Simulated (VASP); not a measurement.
Output of a VASP run:

File OUTCAR:
```
 ion  position               nearest neighbor table
   1  0.250  0.250  0.250-   3 2.56   3 2.56   3 2.56   3 2.56
   2  0.750  0.750  0.750-   3 2.56   3 2.56   3 2.56   3 2.56
   3  0.000  0.000  0.000-   2 2.56   2 2.56   2 2.56   1 2.56   1 2.56   1 2.56   2 2.56   1 2.56
  LATTYP: Found a face centered cubic cell.
 ALAT       =     5.9165727684
 Subroutine PRICEL returns:
 Original cell was already a primitive cell.
 Subroutine GETGRP returns: Found 48 space group operations
The static configuration has the point symmetry O_h .
The dynamic configuration has the point symmetry O_h .
 Subroutine INISYM returns: Found 48 space group operations
 Subroutine IBZKPT returns following result:
 Found     20 irreducible k-points:

 Following reciprocal coordinates:
            Coordinates               Weight
  0.000000  0.000000  0.000000      1.000000
  0.142857  0.000000  0.000000      8.000000
  0.285714  0.000000  0.000000      8.000000
  0.428571  0.000000  0.000000      8.000000
  0.142857  0.142857  0.000000      6.000000
  0.285714  0.142857  0.000000     24.000000
  0.428571  0.142857  0.000000     24.000000
 -0.428571  0.142857  0.000000     24.000000
 -0.285714  0.142857  0.000000     24.000000
 -0.142857  0.142857  0.000000     12.000000
  0.285714  0.285714  0.000000      6.000000
  0.428571  0.285714  0.000000     24.000000
 -0.428571  0.285714  0.000000     24.000000
 -0.285714  0.285714  0.000000     12.000000
  0.428571  0.428571  0.000000      6.000000
 -0.428571  0.428571  0.000000     12.000000
  0.428571  0.285714  0.142857     24.000000
 -0.428571  0.285714  0.142857     48.000000
 -0.428571  0.428571  0.142857     24.000000
 -0.285714  0.428571  0.142857     24.000000
   k-points           NKPTS =     20   k-points in BZ     NKDIM =     20   number of bands    NBANDS=     10
   number of dos      NEDOS =    301   number of ions     NIONS =      3
   total plane-waves  NPLWV =  32768
   dimension x,y,z NGX =    32 NGY =   32 NGZ =   32
   dimension x,y,z NGXF=    64 NGYF=   64 NGZF=   64
   ions per type =               2   1
   PREC   = accura    normal or accurate (medium, high low for compatibility)
   ISTART =      0    job   : 0-new  1-cont  2-samecut
   ICHARG =      2    charge: 1-file 2-atom 10-const
   ISPIN  =      1    spin polarized calculation?
   LNONCOLLINEAR =      F non collinear calculations
   LSORBIT =      F    spin-orbit coupling
   INIWAV =      1    electr: 0-lowe 1-rand  2-diag
   ENCUT  =  520.0 eV  38.22 Ry    6.18 a.u.   7.78  7.78  7.78*2*pi/ulx,y,z
   NELM   =    100;   NELMIN=  2; NELMDL= -5     # of ELM steps
   EDIFF  = 0.1E-06   stopping-criterion for ELM
   LREAL  =      F    real-space projection
   NLSPLINE    = F    spline interpolate recip. space projectors
   LMAXMIX     =    4 max onsite mixed and CHGCAR
   VOSKOWN=      0    Vosko Wilk Nusair interpolation
   EDIFFG = 0.1E-05   stopping-criterion for IOM
   NSW    =      0    number of steps for IOM
   NBLOCK =      1;   KBLOCK =      1    inner block; outer block
   IBRION =     -1    ionic relax: 0-MD 1-quasi-New 2-CG
   NFREE  =      0    steps in history (QN), initial steepest desc. (CG)
   ISIF   =      2    stress and relaxation
   ISYM   =      2    0-nonsym 1-usesym 2-fastsym
   TEIN   =    0.0    initial temperature
   TEBEG  =    0.0;   TEEND  =   0.0 temperature during run
   SMASS  =  -3.00    Nose mass-parameter (am)
   PSTRESS=    0.0 pullay stress
   NELECT =      12.0000    total number of electrons
   EFERMI =   0.00;   METHOD = LEGACY
   ISMEAR =     0;   SIGMA  =   0.05  broadening in eV -4-tet -1-fermi 0-gaus
   IALGO  =     38    algorithm
   LDIAG  =      T    sub-space diagonalisation (order eigenvalues)
   IMIX   =      4    mixing-type and parameters
     AMIX     =   0.40;   BMIX     =  1.00
     AMIX_MAG =   1.60;   BMIX_MAG =  1.00
     AMIN     =   0.10
   GGA     = MK    functional components
   VOSKOWN =     0    Vosko Wilk Nusair interpolation
   LHFCALC =     F    Hartree Fock is set to
...
```

**OSZICAR**
```
       N       E                     dE             d eps       ncg     rms          rms(c)
DAV:   1     0.381634980389E+02    0.38163E+02   -0.58775E+03   400   0.118E+03
DAV:   2    -0.231313043778E+01   -0.40477E+02   -0.39049E+02   502   0.192E+02
DAV:   3    -0.837853056928E+01   -0.60654E+01   -0.60500E+01   716   0.523E+01
DAV:   4    -0.854635308784E+01   -0.16782E+00   -0.16767E+00   582   0.117E+01
DAV:   5    -0.854973711853E+01   -0.33840E-02   -0.33839E-02   588   0.127E+00    0.271E+00
DAV:   6    -0.834616426993E+01    0.20357E+00   -0.36735E-01   420   0.269E+00    0.166E+00
DAV:   7    -0.832756526145E+01    0.18599E-01   -0.17525E-01   538   0.200E+00    0.732E-01
DAV:   8    -0.833280310696E+01   -0.52378E-02   -0.19388E-02   492   0.107E+00    0.196E-01
DAV:   9    -0.833272512823E+01    0.77979E-04   -0.15462E-03   580   0.224E-01    0.100E-01
DAV:  10    -0.833289130789E+01   -0.16618E-03   -0.26326E-04   422   0.127E-01    0.372E-02
DAV:  11    -0.833289484771E+01   -0.35398E-05   -0.17855E-05   542   0.373E-02    0.135E-02
DAV:  12    -0.833289825477E+01   -0.34071E-05   -0.55862E-06   432   0.190E-02    0.459E-03
DAV:  13    -0.833289789702E+01    0.35775E-06   -0.51396E-07   562   0.691E-03    0.160E-03
DAV:  14    -0.833289770572E+01    0.19130E-06   -0.43468E-08   244   0.240E-03    0.351E-04
DAV:  15    -0.833289773144E+01   -0.25729E-07   -0.19123E-08   206   0.117E-03
   1 F= -.83328977E+01 E0= -.83328977E+01  d E =-.181267E-14
```

### OUTCAR
```
------------------------ aborting loop because EDIFF is reached ----------------------------------------
  FORCE on cell =-STRESS in cart. coord.  units (eV):
  Direction    XX          YY          ZZ          XY          YZ          ZX
  --------------------------------------------------------------------------------------
  Total        0.3892340      0.3892340      0.3892340      0.0000000     -0.0000000      0.0000000
  in kB       12.0439997     12.0439997     12.0439997      0.0000000     -0.0000000      0.0000000
  external PRESSURE =      12.0439997 kB  Pullay stress =       0.0000000 kB
  volume of cell :       51.78
      direct lattice vectors                 reciprocal lattice vectors
     0.000000000  2.958286384  2.958286384    -0.169016767  0.169016767  0.169016767
     2.958286384  0.000000000  2.958286384     0.169016767 -0.169016767  0.169016767
     2.958286384  2.958286384  0.000000000     0.169016767  0.169016767 -0.169016767
 POSITION                                       TOTAL-FORCE (eV/Angst)
 -----------------------------------------------------------------------------------
      1.47914      1.47914      1.47914         0.000000      0.000000      0.000000
      4.43743      4.43743      4.43743        -0.000000     -0.000000      0.000000
      0.00000      0.00000      0.00000        -0.000000     -0.000000     -0.000000
 -----------------------------------------------------------------------------------
    total drift:                                0.000000     -0.000000      0.000000
  FREE ENERGIE OF THE ION-ELECTRON SYSTEM (eV)
  ---------------------------------------------------
  free  energy   TOTEN  =        -8.3328977314 eV

  energy  without entropy=       -8.3328977314  energy(sigma->0) =       -8.33289773
```
(Selected blocks of OUTCAR.)

**POSCAR**
```
Li2Se
1
    0.0000000000     2.9582863842     2.9582863842
    2.9582863842     0.0000000000     2.9582863842
    2.9582863842     2.9582863842     0.0000000000
Li Se
2 1
Direct
  0.2500000000   0.2500000000   0.2500000000
  0.7500000000   0.7500000000   0.7500000000
  1.0000000000   0.0000000000   0.0000000000
```

**Question.** Reconstruct the remaining input files.

**Answer.** This is not unique; one that fits is the input of the run itself, rev-vdW-DF2, plane waves, VASP's PBE PAW potentials (set 64).

**INCAR**
```
LASPH = .TRUE.
PREC = Accurate
SIGMA = 0.05
LUSE_VDW = .TRUE.
NELM = 100   # most electronic steps
SYSTEM = Li2Se
ALGO = Normal
ISIF = 2   # forces and stress, cell fixed
LREAL = .FALSE.
ENCUT = 520   # plane-wave cut-off (eV)
GGA = MK
LMAXMIX = 4
AGGAC = 0.0
ZAB_VDW = -1.8867
LCHARG = .FALSE.
PARAM1 = 0.1234568
PARAM2 = 0.7114
EDIFF = 1E-7
ISMEAR = 0
LWAVE = .FALSE.
```

**KPOINTS**
```
K-points
0
Gamma
  7 7 7
0 0 0
```

POTCAR, in this order: Li_sv Se (PBE.64 set). Program: vasp_std.

The compound is Li2Se in the antifluorite structure. This cell is one point of a volume scan, at 0.97 of the reference volume.
